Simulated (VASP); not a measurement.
CdAu2S2: single point with PBE

Crystal: CdAu2S2.

```
Cd S Au
1.0
     3.73879    0.00000    0.00000
     0.00000    3.73879    0.00000
     0.00000    0.00000    6.99433
Cd S Au
1 2 2
Direct
  0.00000 0.00000 0.00000
  0.50000 0.00000 0.50000
  0.00000 0.50000 0.50000
  0.50000 0.50000 0.80786
  0.50000 0.50000 0.19214
```

The cell was built by a generator and needn't be a form met in nature.

The cell isn't the ideal one: species swapped into the BaP2Pd2 type (P4/mmm, No. 123).

- Program: VASP 6.6.1
- Task: single point
- Functional: PBE
- Potentials or basis: VASP PAW PBE potentials, release 64 (Cd, S, Au)
- Cutoff: 520 eV
- k mesh: 10 × 10 × 6
- Occupations: gaussian, width 0.1 eV
- Spin: no spin polarisation

```
Pressure               : 0.0 GPa
Largest force          : 0.016 eV/Å
Band gap on the k mesh : none (metal or under the smearing width)
```

Forces on the atoms (eV/Å):
```
Cd   0.000  0.000  0.000
S    0.000  0.000  0.000
S    0.000  0.000  0.000
Au   0.000  0.000 -0.016
Au   0.000  0.000  0.016
```

Stress tensor (GPa, compression positive):
```
 0.05  0.00  0.00
 0.00  0.05  0.00
 0.00  0.00 -0.06
```

Levels at points of the mesh, in eV from the Fermi level:
```tsv
k point	band 21	band 22	band 23	band 24	band 25	band 26
(0.00, 0.00, 0.00)	-3.50	0.04	1.87	1.87	1.89	2.57
(0.50, 0.00, 0.00)	-2.11	-1.94	-1.90	-1.84	-1.72	2.92
(0.50, 0.50, 0.00)	-1.21	-0.52	-0.26	0.40	0.40	1.51
(0.00, 0.00, 0.50)	-2.50	-1.05	-0.02	1.95	1.95	3.79
(0.50, 0.00, 0.50)	-2.14	-2.05	-1.88	-1.39	0.39	1.01
(0.50, 0.50, 0.50)	-2.76	-1.22	1.49	2.40	2.40	3.09
```

Wall time 3.1 min on 1 thread of Intel(R) Xeon(R) Platinum 8488C (Sapphire Rapids), with other jobs on the host, peak memory 0.37 GiB.

Spin-orbit coupling is left out, which matters for the levels of Au.
